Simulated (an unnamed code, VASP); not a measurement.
# Two plane-wave programs on BPO4

```
P B O
1.0
     4.45650    0.00000    0.00000
    -2.03330    3.84430    0.00000
     0.00000    0.00000   13.33669
P B O
1 1 4
Direct
  0.75670 0.15556 0.15380
  0.39749 0.47097 0.22375
  0.63611 0.34918 0.22740
  0.08567 0.19004 0.18844
  0.49226 0.75992 0.15215
  0.79897 0.31717 0.04717
```

Alike in both runs: task single point; functional PBEsol; k mesh 5 × 5 × 1; occupations fermi-dirac, width 0.1 eV; no spin polarisation.

```csv
,VASP,unnamed code
version,VASP 6.6.1,unnamed code
potentials or method,"VASP PAW PBE potentials, release 64 (P, B, O)","PAW, plane waves, scalar-relativistic"
plane-wave cutoff (eV),520,420
valence electrons in the cell,32,32
```

|  | VASP | unnamed code | unnamed code less VASP |
| --- | --- | --- | --- |
| rms of the force components (eV/Å) | 3.340 | 3.421 | +0.0813 |

Atom by atom the forces differ by 0.095 eV/Å (rms over components).

Caveats: the PAW data sets were made with another functional, which shifts forces and pressure a little (VASP).

Run times:

- unnamed code: 3.6 s of wall time on 2 threads of an Arm Neoverse V1, started by `dft run input.yaml --threads 2 --pin off --max-ram 5120MiB --backend cpu --events-out ev --progress --plain --runs-dir out`.

Each run was timed once on a shared host, so it is rough. A run may also have computed things that aren't shown. The unnamed code was a development build. These times show the scale of the cost.
